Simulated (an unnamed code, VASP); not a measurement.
## One calculation of Zn4SeO3, two programs

File INCAR:

```
PREC     = Accurate       # precision mode
ENCUT    = 600            # plane-wave cutoff, eV
EDIFF    = 1E-6           # SCF threshold, eV
ISMEAR   = 0              # smearing method
SIGMA    = 0.15           # smearing width, eV
LREAL    = F              # projectors in reciprocal space
LASPH    = T              # aspherical terms in the spheres
NELM     = 80             # most SCF steps
ALGO     = Normal         # electronic algorithm
ISIF     = 3              # what is computed and relaxed
LWAVE    = F              # write WAVECAR
LCHARG   = F              # write CHGCAR
GGA      = PE             # functional
IBRION   = 2              # ionic algorithm
NSW      = 36             # ionic steps
EDIFFG   = -0.08          # ionic threshold
```

File KPOINTS:

```
regular mesh
0
Gamma
  3 3 2
```

File POSCAR:

```
Zn4SeO3
1.0
    4.0094524400      0.0000000000      0.0000000000
    0.0000000000      4.0094524400      0.0000000000
    0.0000000000      0.0000000000      8.1473898700
Zn Se O
4 1 3
Direct
    0.5000000000      0.0000000000      0.5000000000
    0.0000000000      0.5000000000      0.5000000000
    0.5000000000      0.5000000000      0.0000000000
    0.0000000000      0.0000000000      0.5000000000
    0.0000000000      0.0000000000      0.0000000000
    0.5000000000      0.5000000000      0.5000000000
    0.0000000000      0.0000000000      0.6716419400
    0.0000000000      0.0000000000      0.3283580600
```

Input for the unnamed code:

```yaml
crystal:
  lattice:
    - [4.00945244, 0.0, 0.0]
    - [0.0, 4.00945244, 0.0]
    - [0.0, 0.0, 8.14738987]
  atoms:
    - { symbol: Zn, position: [0.5, 0.0, 0.5] }
    - { symbol: Zn, position: [0.0, 0.5, 0.5] }
    - { symbol: Zn, position: [0.5, 0.5, 0.0] }
    - { symbol: Zn, position: [0.0, 0.0, 0.5] }
    - { symbol: Se, position: [0.0, 0.0, 0.0] }
    - { symbol: O, position: [0.5, 0.5, 0.5] }
    - { symbol: O, position: [0.0, 0.0, 0.67164194] }
    - { symbol: O, position: [0.0, 0.0, 0.32835806] }
basis:
  ecutwfc: 420
kpoints:
  mp_grid: { grid: [3, 3, 2] }
hamiltonian:
  xc: pbe
scf:
  occupations: { method: gaussian, width: 0.15 }
  lower_state_search: "off"
output:
  forces: true
  stress: true
  eigenvalues: true
relax:
  adjacent_minimum: "off"
  f_tol: 0.08
  max_steps: 16
  cell: { stress_tol: 0.8 }
```

Alike in both runs: task relaxation of cell and atoms; functional PBE; k mesh 3 × 3 × 2; occupations gaussian, width 0.15 eV; no spin polarisation.

|  | VASP | unnamed code |
| --- | --- | --- |
| version | VASP 6.6.1 | unnamed code |
| potentials or method | VASP PAW PBE potentials, release 64 (Zn, Se, O) | scalar-relativistic, plane waves, PAW |
| plane-wave cutoff (eV) | 600 | 420 |
| valence electrons in the cell | 72 | 82 |

```csv
,VASP,unnamed code,unnamed code less VASP
"gap on the k mesh at the Fermi level, each at its own relaxed structure (eV)",none,none,-
relaxed volume (Å³/atom),19.76,19.54,-0.223
relaxed cell length with the largest relative difference (Å),4.547,4.524,-0.0225
energy change over the relaxation (meV/atom),-1247,-1178,+69.1
```

A gap of «none» marks a metal or a gap that the smearing closes. The two sets of potentials don't hold the same shells in valence.

Caveats: the k mesh is coarse (spacing up to 0.52 Å⁻¹), so the values aren't converged; the volume moved by over 15 % (VASP).

Time and hardware:

|  | unnamed code | VASP |
| --- | --- | --- |
| wall time | 95 s | not given |
| run on | 1 thread | 1 core |
| processor | Intel Xeon at 2.5 GHz (Skylake/Cascade Lake) | AMD EPYC 9R45 (Zen 5) |
| launch command | `dft run input.yaml --threads 1 --pin off --max-ram 2560MiB --backend cpu --events-out ev --progress --plain --runs-dir out` | `mpirun -np 1 vasp_std > vasp.out` |

Each time is that of a single run on a host shared with other jobs, which can slow it. The unnamed code's time covers its whole relaxation, of 13 steps. The unnamed code was a development build.
